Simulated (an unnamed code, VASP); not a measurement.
# Cross-check of BiAs between VASP and the unnamed code, part 2 of 2

Wanted: the spread between two codes on one cell, functional and k mesh. The cell is generated by rule, not measured, and may not be a known phase. The cell is taken from a series of runs on this material, whose earlier steps may have relaxed, scaled, displaced or heated it; both programs get it as it stands.

VASP 6.6.1 and the unnamed code.

So far: Set-up; VASP: zone-centre phonons, PBE.

The structure was built from a prototype and need not be the compound's stable phase.

### Step 3. The unnamed code: zone-centre phonons, PBE

Level of this step: the unnamed code beside VASP: Kohn-Sham DFT, plane waves, PBE (unnamed code).

The unnamed code runs on its default PAW (the set named soft_2) files.

The same cell, functional, mesh and smearing now go to the unnamed code, which takes its cutoff from its data sets.

File input.yaml:

```yaml
crystal:
  lattice:
    - [4.1130498508, 0.0, 0.0]
    - [-2.0565249254, 3.5620056579, 0.0]
    - [0.0, 0.0, 8.3891721626]
  atoms:
    - { symbol: Bi, position: [0.0, 0.0, 0.9753229405] }
    - { symbol: Bi, position: [0.0, 0.0, 0.4753229405] }
    - { symbol: As, position: [0.3333333333, 0.6666666667, 0.2937120896] }
    - { symbol: As, position: [0.6666666667, 0.3333333333, 0.7937120896] }
kpoints:
  mp_grid: { grid: [12, 12, 6] }
hamiltonian:
  xc: pbe
scf:
  occupations: { method: methfessel_paxton, width: 0.2 }
output:
  eigenvalues: true
phonons:
  method: dfpt
```

Launch:

```bash
$ dft run input.yaml --threads 4 --pin off --max-ram 7168MiB --backend cpu --events-out ev --progress --plain --runs-dir out
```

Numbers of over 12 decimals in the logs are rounded to 6 here.

Output:

```text
Engine: dft, aarch64-unknown-linux-gnu
Pseudopotentials: kind: paw
Pseudopotential: Bi, paw, valence charge 15, recommended cutoff 420 eV (normal), Bi.paw
Pseudopotential: As, paw, valence charge 15, recommended cutoff 420 eV (normal), As.paw
Functional definition: PBE
  parameter kappa = 0.804
  parameter beta = 0.066725
  exchange = pbe_x(kappa = kappa, mu = beta*pi^2/3)
  correlation = pbe_c(beta = beta)
Crystal: 4 atoms, lattice volume = 122.907 Å³
Basis set: ecut = 420 eV, 2369 PW (Γ), exchange–correlation on 60×60×120 points (8 copies of the dense FFT grid, shifted against one another)
Bands: 36, of which v1, the nominal top of the filled ones, is band 30 counted from 1 (29 counted from 0)
Symmetry: 12 space group operations
k-points: 242 of 864 (irreducible under 2 space group operations, time reversal used)
Non-local potential: Bi, projectors of the file, l = 0: 2, l = 1: 2, l = 2: 2, l = 3: 2
Non-local potential: As, projectors of the file, l = 0: 2, l = 1: 2, l = 2: 3, l = 3: 1
PAW form: soft (Blöchl's): semilocal exchange-correlation on the pseudo side does not see the compensation charge
PAW one-centre angular grid: Bi, 590 points (default); XC on 64 Gauss nodes
PAW one-centre angular grid: As, 590 points (default); XC on 64 Gauss nodes
Initial density: superposition of atomic densities (neutral atoms: chi_scale 0, normalization atom), corrected by the library's trained network
Initial wavefunctions: pseudopotential atomic-orbital guess
Functional: x = pbe(κ = 0.804, μ = 0.219515), c = pbe(β = 0.066725)
SCF iter   1: F=—  HF=-34505.335518 eV  |F-HF|=—  |Δ(HF+E_count)|=         —  Δρ=1.53e-3  dr2=4.04e-3  ethr=1.77e-3  ⟨swp⟩=6.4  Hψ=34901  notcnv=0
preconditioner: auto → LDOS  [insulator: Δε(μ)=0.161 eV  Ē_g=8.203 eV  σ=0.200 eV  W_gap=0.61  n_scr=36 (ndim 8)  ℏωp=15.0 eV  f_vac=0.025  D(μ)=0.39/eV (n_scr^D=2)  ε∞_Penn≈4.3  β→1.0]
SCF iter   2: F=—  HF=-34505.336702 eV  |F-HF|=—  |Δ(HF+E_count)|=   1.18e-3  S|Δr|=    0.00e0  Δρ=1.51e-3  dr2=6.65e-3  ethr=6.73e-6  ⟨swp⟩=2.9  Hψ=21613  notcnv=0
SCF iter   3: F=—  HF=-34505.334841 eV  |F-HF|=—  |Δ(HF+E_count)|=   1.86e-3  S|Δr|=    0.00e0  Δρ=2.69e-4  dr2=2.38e-4  ethr=6.73e-6  ⟨swp⟩=2.0  Hψ=13307  notcnv=0
SCF iter   4: F=—  HF=-34505.334789 eV  |F-HF|=—  |Δ(HF+E_count)|=   5.14e-5  S|Δr|=    0.00e0  Δρ=1.06e-4  dr2=2.22e-5  ethr=3.97e-7  ⟨swp⟩=2.0  Hψ=15729  notcnv=0
SCF iter   5: F=—  HF=-34505.334775 eV  |F-HF|=—  |Δ(HF+E_count)|=   1.46e-5  S|Δr|=    0.00e0  Δρ=2.61e-5  dr2=1.25e-6  ethr=3.70e-8  ⟨swp⟩=2.0  Hψ=15715  notcnv=0
SCF iter   6: F=—  HF=-34505.334775 eV  |F-HF|=—  |Δ(HF+E_count)|=   2.69e-7  S|Δr|=    0.00e0  Δρ=4.30e-6  dr2=3.55e-8  ethr=2.08e-9  ⟨swp⟩=2.0  Hψ=15719  notcnv=0
SCF iter   7: F=—  HF=-34505.334775 eV  |F-HF|=—  |Δ(HF+E_count)|=   2.04e-8  S|Δr|=    0.00e0  Δρ=7.49e-7  dr2=4.95e-10  ethr=5.92e-11  ⟨swp⟩=2.0  Hψ=15783  notcnv=0
SCF iter   8: F=—  HF=-34505.334775 eV  |F-HF|=—  |Δ(HF+E_count)|=  6.33e-10  S|Δr|=    0.00e0  Δρ=2.06e-7  dr2=4.92e-11  ethr=1.00e-12  ⟨swp⟩=2.0  Hψ=15781  notcnv=0
SCF iter   9: F=-34505.334775 eV  HF=-34505.334775 eV  |F-HF|=1.46e-11  |Δ(HF+E_count)|=  3.64e-11  S|Δr|=    0.00e0  Δρ=4.72e-8  dr2=3.13e-12  ethr=1.00e-12  ⟨swp⟩=10.3  Hψ=46951  notcnv=0
SCF 1 converged in 9 iterations: F = -34505.334775 eV  dr2 = 3.13e-12
  greatest PAW one-centre occupation: 0.999 electrons in one spin orbital (limit 2), on the As atom at site 2 (counted from 0), in its partial waves of l = 2
DFPT response loops at Γ: preconditioner auto → Kerker (q_TF=auto, 2.421 Å⁻¹) (partly filled bands, converged f_vac=0.029); β = 1.00, the filter's whole step (`scf.mixing.beta` (0.50) is not read by the response loops under this deck's `scf.mixing.preconditioner`; to damp them name `kerker` or `kerker_dos`, under which they read `scf.mixing.beta`, and type it under 1.00, their step now; both keys bind the ground state too); Broyden in place of MSR1
SCF converged after 9 iterations
Stability not checked: this state was not tested for a lower state beside it, because cold or Methfessel-Paxton smearing, or corrected tetrahedra, fill the levels in a way that the test cannot read (fill_not_monotonic; see scf.lower_state_search)
Free energy (F): -34505.334775 eV
Harris-Foulkes:  -34505.334775 eV  (|F-HF|=1.46e-11)
Internal energy: -34505.336376 eV  (E = F + TS)
E sigma→0 (E₀):  -34505.335175 eV
Entropy (-TS):   0.001601 eV (0.400 meV/atom)
Fermi energy:    9.059299 eV
--- Per-component energies (eV) ---
  E_band       = -746.171702
  E_kinetic    = 807.451384
  E_local      = -6952.446450  (includes V_loc(G=0)·N_el)
  E_nonlocal   = -221.375943
  E_hartree    = 3085.822846
  E_xc         = -459.991290
  E_vxc        = -445.374206  (∫ρ·V_xc dr)
  E_paw        = -24995.346556  (= ΣΔE_a)
  E_vpaw       = -106.071244  (= ΣTr[D̂ρ^β])
  E_aug_tail   = -0.000851  (compensation charges beyond the density's cutoff)
  E_ewald      = -5769.449516
  E_smearing   = 0.001601  (= −TS)
  E_closure    = -0.000000  (closes the sum)
  Σ components = -34505.334775   (vs F -34505.334775, Δ=0.00e0)
--- Band table (eV; the first three rows and the last of 242) ---
  k-point 0: bands = [... 26 lower, 7.8032, 8.2644, 8.2644, 8.4623, 10.1569, 10.9486, 10.9676, 10.9676, ... 2 higher]
  k-point 1: bands = [... 26 lower, 7.8308, 8.2295, 8.2295, 8.3249, 10.2773, 10.9547, 10.9963, 10.9963, ... 2 higher]
  k-point 2: bands = [... 26 lower, 7.9082, 7.9963, 8.1376, 8.1376, 10.5388, 10.9275, 11.0761, 11.0761, ... 2 higher]
  k-point 241: bands = [... 26 lower, 5.7903, 5.7903, 7.4144, 7.4144, 9.8000, 9.8000, 12.1668, 12.1668, ... 2 higher]
--- Phonons (Γ-DFPT): 4 representative perturbations + reference, on 242 of 864 k-points (Σ response iterations 12) ---
  k mesh reduced under 2 symmetry operations, with k and −k counted as one. Each operation leaves every solved perturbation unchanged. A smaller set is not used because it would not reduce the number of displacements times k-points to solve
  ASR residual: 1.402e-4 → 0.000e0 eV/Å²; symmetrization residual: 5.389e-5 eV/Å²
  ASR residual per site (eV/Å²): 4.87e-5 4.87e-5 1.40e-4 1.40e-4
  Γ frequencies (cm⁻¹): 0.00 0.00 0.00 25.64 25.64 59.96 152.13 152.13 157.70 157.70 179.23 191.29
  non-analytic LO–TO correction: not included (Born effective charges unavailable; polar crystals: no LO–TO splitting at Γ)
```

Elapsed: 2.1 min, on 4 threads of Arm Neoverse V2, shared host; peak memory 3.5 GiB.

The column dr2 measures how far the density is from self-consistency, as an energy; F and HF (Harris–Foulkes) agree once it is small.

### Step 4. Differences

Known differences besides the potentials themselves: the data sets hold 60 valence electrons in the unnamed code (on its default PAW (the set named soft_2) files) and 40 in VASP; the cutoff is 420 eV in the unnamed code and 500 eV in VASP. Total energies have different zeros and are not compared.

The two programs side by side:

| quantity | unnamed code | VASP | difference |
| --- | --- | --- | --- |
| optical mode 1 to 2 (cm⁻¹) | 25.6 | 26.6 | -1.0 |
| optical mode 3 (cm⁻¹) | 60.0 | 59.5 | +0.74 % |
| optical mode 4 to 5 (cm⁻¹) | 152.1 | 153.1 | -0.66 % |
| optical mode 6 to 7 (cm⁻¹) | 157.7 | 158.3 | -0.39 % |
| optical mode 8 (cm⁻¹) | 179.2 | 180.0 | -0.41 % |
| optical mode 9 (cm⁻¹) | 191.3 | 192.3 | -0.50 % |

Modes are paired by rising frequency, not by their patterns, so a pair may set unlike modes beside each other; they are those without the splitting of longitudinal modes.

### Step 5. Outcome

```
r.m.s. difference of the optical zone-centre modes, each program's sorted by frequency (zone-centre phonons, PBE) : 0.84 cm⁻¹
difference in optical mode 3 (zone-centre phonons, PBE)                                                           : +0.7 %
```

The r.m.s. difference of the optical zone-centre modes, each program's sorted by frequency is 0.84 cm⁻¹ (zone-centre phonons, PBE). The data sets hold unlike numbers of valence electrons (60 in the unnamed code and 40 in VASP), so part of the differences may come from the potentials. Among the rows given in per cent, the largest difference of the zone-centre phonons, PBE pair is in optical mode 3, +0.7 %. Such differences can come from data sets, numerical settings and the points named under the comparisons, not from the functional's error against experiment.

[Lines on the potential files, build, host, timing and source positions are cut from VASP's logs without a mark.]

[Logs are printed without paths, hosts, clocks, repeated set-up lines and the standing remarks that a program may print on its own settings, such as how far it seeks lower states.]

[Hosts, paths, dates, database ids (printed as entryN), source tags and the programs' standing remarks are cut or masked in the printed files.]

[VASP runs that did not converge can be left out without a line of their own.]
